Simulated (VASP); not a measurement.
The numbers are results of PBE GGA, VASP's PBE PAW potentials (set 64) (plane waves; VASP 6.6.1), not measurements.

Input for VASP

### INCAR
```
SYSTEM = Nd
PREC = Accurate
ENCUT = 300
EDIFF = 1E-6
NELM = 100
ALGO = Normal
LREAL = .FALSE.
LASPH = .TRUE.
ISMEAR = 0
SIGMA = 0.2
GGA = PE
LMAXMIX = 6
LWAVE = .FALSE.
LCHARG = .FALSE.
ISIF = 2
ISPIN = 2
LORBIT = 11
```

POSCAR:
```
Nd
1
    3.6848420000     0.0000000000     0.0000000000
   -1.8424210000     3.1911660000     0.0000000000
    0.0000000000     0.0000000000    11.8183050000
Nd
4
Direct
  0.0000000000   0.0000000000   0.0000000000
  0.0000000000   0.0000000000   0.5000000000
  0.3333330000   0.6666670000   0.2500000000
  0.6666670000   0.3333330000   0.7500000000
```

KPOINTS:
```
Automatic
0
Gamma
 10 10 3
0 0 0
```

POTCAR, in this order: Nd (PBE.64 set). Program: vasp_std. The INCAR's line for the spin-polarised start is left out here.

Output

OSZICAR:
```
...
DAV:  12    -0.342667477836E+02    0.18101E+00   -0.24903E+00  8728   0.761E+00    0.770E+01
DAV:  13    -0.373119532003E+02   -0.30452E+01   -0.20992E+00  8152   0.752E+00    0.859E+01
DAV:  14    -0.333929691574E+02    0.39190E+01   -0.23812E+00  7904   0.893E+00    0.721E+01
DAV:  15    -0.273249040266E+02    0.60681E+01   -0.13247E+01  7809   0.189E+01    0.460E+01
DAV:  16    -0.255506927474E+02    0.17742E+01   -0.34139E+00  8465   0.108E+01    0.319E+01
DAV:  17    -0.252093200949E+02    0.34137E+00   -0.13520E+01  8184   0.153E+01    0.316E+01
DAV:  18    -0.247433272769E+02    0.46599E+00   -0.38861E+00  7884   0.121E+01    0.179E+01
DAV:  19    -0.248098365300E+02   -0.66509E-01   -0.10989E+00  8640   0.441E+00    0.170E+01
DAV:  20    -0.247848202022E+02    0.25016E-01   -0.40089E-01  8648   0.198E+00    0.161E+01
DAV:  21    -0.247336895811E+02    0.51131E-01   -0.32960E-01  8288   0.250E+00    0.149E+01
DAV:  22    -0.246037943201E+02    0.12990E+00   -0.59297E-01  8320   0.311E+00    0.149E+01
DAV:  23    -0.246786267079E+02   -0.74832E-01   -0.43378E-01  8536   0.216E+00    0.153E+01
DAV:  24    -0.247427212081E+02   -0.64095E-01   -0.21758E-01  8328   0.144E+00    0.156E+01
DAV:  25    -0.245453064993E+02    0.19741E+00   -0.10441E+00  7512   0.500E+00    0.114E+01
DAV:  26    -0.247686829182E+02   -0.22338E+00   -0.17661E+00  8648   0.511E+00    0.198E+01
DAV:  27    -0.250920222982E+02   -0.32334E+00   -0.17271E+00  8504   0.387E+00    0.240E+01
DAV:  28    -0.252047544498E+02   -0.11273E+00   -0.12953E+00  8376   0.295E+00    0.255E+01
DAV:  29    -0.252950183166E+02   -0.90264E-01   -0.88015E-01  8448   0.255E+00    0.269E+01
DAV:  30    -0.252680312861E+02    0.26987E-01   -0.49341E-01  8673   0.188E+00    0.258E+01
DAV:  31    -0.253233967553E+02   -0.55365E-01   -0.26816E-01  8264   0.147E+00    0.258E+01
DAV:  32    -0.253350551244E+02   -0.11658E-01   -0.16173E-01  8353   0.103E+00    0.258E+01
DAV:  33    -0.253247205437E+02    0.10335E-01   -0.11222E-01  7864   0.859E-01    0.259E+01
DAV:  34    -0.252165345200E+02    0.10819E+00   -0.18714E-01  7784   0.206E+00    0.239E+01
DAV:  35    -0.252267119515E+02   -0.10177E-01   -0.13992E-01  8465   0.178E+00    0.248E+01
DAV:  36    -0.252326436615E+02   -0.59317E-02   -0.74029E-02  8632   0.866E-01    0.249E+01
DAV:  37    -0.251808515661E+02    0.51792E-01   -0.46015E-02  7882   0.898E-01    0.233E+01
DAV:  38    -0.251925501422E+02   -0.11699E-01   -0.27017E-02  8704   0.375E-01    0.230E+01
DAV:  39    -0.252076146964E+02   -0.15065E-01   -0.24906E-02  7977   0.372E-01    0.229E+01
DAV:  40    -0.251298338085E+02    0.77781E-01   -0.46659E-02  7401   0.126E+00    0.209E+01
DAV:  41    -0.251480413959E+02   -0.18208E-01   -0.79585E-02  8129   0.153E+00    0.215E+01
DAV:  42    -0.251824814492E+02   -0.34440E-01   -0.26788E-02  8354   0.749E-01    0.216E+01
DAV:  43    -0.252100174459E+02   -0.27536E-01   -0.18769E-02  8728   0.414E-01    0.221E+01
DAV:  44    -0.252759208668E+02   -0.65903E-01   -0.35888E-02  8584   0.753E-01    0.233E+01
DAV:  45    -0.253104813316E+02   -0.34560E-01   -0.29183E-02  8712   0.677E-01    0.239E+01
DAV:  46    -0.253806943614E+02   -0.70213E-01   -0.79153E-02  8112   0.146E+00    0.247E+01
DAV:  47    -0.254561166768E+02   -0.75422E-01   -0.10413E-01  8240   0.156E+00    0.270E+01
DAV:  48    -0.255174142174E+02   -0.61298E-01   -0.10495E-01  8680   0.122E+00    0.289E+01
DAV:  49    -0.255915609712E+02   -0.74147E-01   -0.12850E-01  8504   0.122E+00    0.309E+01
DAV:  50    -0.255535843133E+02    0.37977E-01   -0.75576E-02  8020   0.121E+00    0.298E+01
DAV:  51    -0.256076313445E+02   -0.54047E-01   -0.14732E-01  7840   0.147E+00    0.333E+01
DAV:  52    -0.256146726957E+02   -0.70414E-02   -0.95720E-02  8228   0.156E+00    0.324E+01
DAV:  53    -0.254687335191E+02    0.14594E+00   -0.13199E-01  8432   0.181E+00    0.279E+01
DAV:  54    -0.253674549388E+02    0.10128E+00   -0.12717E-01  8513   0.184E+00    0.240E+01
DAV:  55    -0.253353114944E+02    0.32143E-01   -0.92558E-02  8736   0.119E+00    0.220E+01
DAV:  56    -0.253665874802E+02   -0.31276E-01   -0.11023E-01  8200   0.105E+00    0.212E+01
DAV:  57    -0.253301527328E+02    0.36435E-01   -0.16410E-01  8536   0.145E+00    0.183E+01
DAV:  58    -0.253398105082E+02   -0.96578E-02   -0.11308E-01  8704   0.946E-01    0.171E+01
DAV:  59    -0.253477879574E+02   -0.79774E-02   -0.94705E-02  8728   0.685E-01    0.161E+01
DAV:  60    -0.253290243831E+02    0.18764E-01   -0.72060E-02  8264   0.629E-01    0.153E+01
DAV:  61    -0.254273805697E+02   -0.98356E-01   -0.33416E+00  7664   0.878E+00    0.534E+00
DAV:  62    -0.255436635677E+02   -0.11628E+00   -0.85917E-01  8338   0.443E+00    0.687E+00
DAV:  63    -0.256010577953E+02   -0.57394E-01   -0.33635E-01  8728   0.156E+00    0.742E+00
DAV:  64    -0.256140784026E+02   -0.13021E-01   -0.17026E-01  8704   0.102E+00    0.751E+00
DAV:  65    -0.257228675245E+02   -0.10879E+00   -0.19589E-01  8384   0.192E+00    0.733E+00
DAV:  66    -0.256511117405E+02    0.71756E-01   -0.12488E-01  8166   0.170E+00    0.733E+00
DAV:  67    -0.256573570144E+02   -0.62453E-02   -0.93692E-02  8544   0.102E+00    0.679E+00
DAV:  68    -0.256572156123E+02    0.14140E-03   -0.59713E-02  8700   0.729E-01    0.637E+00
DAV:  69    -0.256697543258E+02   -0.12539E-01   -0.58748E-02  8216   0.842E-01    0.557E+00
DAV:  70    -0.256887999772E+02   -0.19046E-01   -0.47291E-02  8416   0.749E-01    0.504E+00
DAV:  71    -0.257223961164E+02   -0.33596E-01   -0.62890E-02  8048   0.980E-01    0.424E+00
DAV:  72    -0.257462084845E+02   -0.23812E-01   -0.75567E-02  7849   0.120E+00    0.350E+00
DAV:  73    -0.257565784610E+02   -0.10370E-01   -0.12052E-01  8200   0.146E+00    0.250E+00
DAV:  74    -0.257614528413E+02   -0.48744E-02   -0.13129E-01  8553   0.135E+00    0.194E+00
DAV:  75    -0.257748690841E+02   -0.13416E-01   -0.99980E-02  8728   0.995E-01    0.158E+00
DAV:  76    -0.257866933721E+02   -0.11824E-01   -0.63606E-02  8624   0.640E-01    0.171E+00
DAV:  77    -0.257785777261E+02    0.81156E-02   -0.28229E-02  7857   0.844E-01    0.182E+00
DAV:  78    -0.257846862676E+02   -0.61085E-02   -0.23080E-02  8576   0.480E-01    0.173E+00
DAV:  79    -0.257937639005E+02   -0.90776E-02   -0.32880E-02  8016   0.777E-01    0.162E+00
DAV:  80    -0.258015498203E+02   -0.77859E-02   -0.44546E-02  8184   0.861E-01    0.173E+00
DAV:  81    -0.257908682663E+02    0.10682E-01   -0.35614E-01  8000   0.328E+00    0.166E+00
DAV:  82    -0.258275029518E+02   -0.36635E-01   -0.53400E-02  8036   0.123E+00    0.155E+00
DAV:  83    -0.258304996360E+02   -0.29967E-02   -0.25134E-02  8736   0.388E-01    0.158E+00
DAV:  84    -0.258272395511E+02    0.32601E-02   -0.10422E-02  8249   0.371E-01    0.136E+00
DAV:  85    -0.258171003908E+02    0.10139E-01   -0.13806E-02  7960   0.675E-01    0.125E+00
DAV:  86    -0.258167905138E+02    0.30988E-03   -0.62087E-03  8696   0.375E-01    0.123E+00
DAV:  87    -0.258207533532E+02   -0.39628E-02   -0.32428E-03  8177   0.229E-01    0.113E+00
DAV:  88    -0.258232906180E+02   -0.25373E-02   -0.29523E-03  8048   0.205E-01    0.109E+00
DAV:  89    -0.258234429606E+02   -0.15234E-03   -0.22498E-03  8705   0.103E-01    0.106E+00
DAV:  90    -0.258231958869E+02    0.24707E-03   -0.19390E-03  8224   0.748E-02    0.102E+00
DAV:  91    -0.258228290015E+02    0.36689E-03   -0.20067E-03  8088   0.124E-01    0.978E-01
DAV:  92    -0.258197901526E+02    0.30388E-02   -0.31767E-03  7904   0.243E-01    0.105E+00
DAV:  93    -0.258135959362E+02    0.61942E-02   -0.73396E-03  7736   0.415E-01    0.114E+00
DAV:  94    -0.258068854703E+02    0.67105E-02   -0.10438E-02  7904   0.512E-01    0.118E+00
DAV:  95    -0.258040517603E+02    0.28337E-02   -0.80048E-03  8168   0.418E-01    0.120E+00
DAV:  96    -0.258089472186E+02   -0.48955E-02   -0.28185E-03  7914   0.210E-01    0.122E+00
DAV:  97    -0.258074778647E+02    0.14694E-02   -0.31712E-03  8312   0.164E-01    0.124E+00
DAV:  98    -0.258115767644E+02   -0.40989E-02   -0.16383E-03  7830   0.164E-01    0.121E+00
DAV:  99    -0.258110740637E+02    0.50270E-03   -0.11212E-03  5736   0.631E-02    0.121E+00
DAV: 100    -0.258126350790E+02   -0.15610E-02   -0.11737E-03  6114   0.987E-02
   1 F= -.25812635E+02 E0= -.25653005E+02  d E =-.319260E+00  mag=    15.9790
```

File OUTCAR:
```
------------------------ aborting loop EDIFF was not reached (unconverged)  ----------------------------
  FORCE on cell =-STRESS in cart. coord.  units (eV):
  Direction    XX          YY          ZZ          XY          YZ          ZX
  --------------------------------------------------------------------------------------
  Total        1.8044647      1.8044638      2.0168666     -0.0000000     -0.0000000      0.0000000
  in kB       20.8034566     20.8034464     23.2522131     -0.0000000     -0.0000000      0.0000000
  external PRESSURE =      21.6197054 kB  Pullay stress =       0.0000000 kB
  volume of cell :      138.97
      direct lattice vectors                 reciprocal lattice vectors
     3.684842000  0.000000000  0.000000000     0.271382057  0.156682542  0.000000000
    -1.842421000  3.191166000  0.000000000     0.000000000  0.313365083  0.000000000
     0.000000000  0.000000000 11.818305000     0.000000000  0.000000000  0.084614503
 POSITION                                       TOTAL-FORCE (eV/Angst)
 -----------------------------------------------------------------------------------
      0.00000      0.00000      0.00000        -0.000000      0.000000      0.000000
      0.00000      0.00000      5.90915        -0.000000      0.000000      0.000000
     -0.00000      2.12745      2.95458         0.000000     -0.000000      0.000000
      1.84242      1.06372      8.86373         0.000000      0.000000     -0.000000
 -----------------------------------------------------------------------------------
    total drift:                                0.000000     -0.000000      0.000000
  FREE ENERGIE OF THE ION-ELECTRON SYSTEM (eV)
  ---------------------------------------------------
  free  energy   TOTEN  =       -25.8126350790 eV

  energy  without entropy=      -25.4933755260  energy(sigma->0) =      -25.65300530

 total charge

# of ion       s       p       d       f       tot
--------------------------------------------------
    1        2.013   5.356   0.544   3.324  11.237
    2        2.013   5.356   0.544   3.324  11.237
    3        2.014   5.355   0.536   3.242  11.147
    4        2.014   5.355   0.536   3.242  11.147
--------------------------------------------------
tot          8.054  21.422   2.161  13.132  44.769

 magnetization (x)

# of ion       s       p       d       f       tot
--------------------------------------------------
    1       -0.007  -0.077   0.185   3.299   3.400
    2       -0.007  -0.077   0.185   3.299   3.400
    3       -0.009  -0.073   0.165   3.215   3.299
    4       -0.009  -0.073   0.165   3.215   3.299
--------------------------------------------------
tot         -0.033  -0.299   0.700  13.028  13.397
```
(Selected blocks of OUTCAR.)

stdout:
```
...
 -----------------------------------------------------------------------------
|                                                                             |
|           W    W    AA    RRRRR   N    N  II  N    N   GGGG   !!!           |
|           W    W   A  A   R    R  NN   N  II  NN   N  G    G  !!!           |
|           W    W  A    A  R    R  N N  N  II  N N  N  G       !!!           |
|           W WW W  AAAAAA  RRRRR   N  N N  II  N  N N  G  GGG   !            |
|           WW  WW  A    A  R   R   N   NN  II  N   NN  G    G                |
|           W    W  A    A  R    R  N    N  II  N    N   GGGG   !!!           |
|                                                                             |
|     The electronic self-consistency was not achieved in the given           |
|     number of steps (NELM). The forces and other quantities evaluated       |
|     might not be reliable so examine the results carefully. If you find     |
|     spurious results, we suggest increasing NELM, if you were close to      |
|     convergence or switching to a different ALGO or adjusting the           |
|     density mixing parameters otherwise.                                    |
|                                                                             |
 -----------------------------------------------------------------------------

 -----------------------------------------------------------------------------
|                                                                             |
|           W    W    AA    RRRRR   N    N  II  N    N   GGGG   !!!           |
|           W    W   A  A   R    R  NN   N  II  NN   N  G    G  !!!           |
|           W    W  A    A  R    R  N N  N  II  N N  N  G       !!!           |
|           W WW W  AAAAAA  RRRRR   N  N N  II  N  N N  G  GGG   !            |
|           WW  WW  A    A  R   R   N   NN  II  N   NN  G    G                |
|           W    W  A    A  R    R  N    N  II  N    N   GGGG   !!!           |
|                                                                             |
|     Your highest band is occupied at some k-points! Unless you are          |
|     performing a calculation for an insulator or semiconductor, without     |
|     unoccupied bands, you have included TOO FEW BANDS!! Please increase     |
|     the parameter NBANDS in file INCAR to ensure that the highest band      |
|     is unoccupied at all k-points. It is always recommended to include      |
|     a few unoccupied bands to accelerate the convergence of                 |
|     molecular-dynamics runs (even for insulators or semiconductors),        |
|     since the presence of unoccupied bands improves wavefunction            |
|     prediction and helps to suppress 'band-crossings'.                      |
|                                                                             |
 -----------------------------------------------------------------------------

   1 F= -.25812635E+02 E0= -.25653005E+02  d E =-.319260E+00  mag=    15.9790
```

Convergence was not reached.

At this cut-off the stress carries a Pulay error, which pulls relaxed volumes low. The run has a spin-polarised start.

The structure comes from a computed database's Nd entry; how it stands against other phases isn't given here. The cell was not relaxed at this level. VASP warned that the highest band is occupied, so more bands are needed.
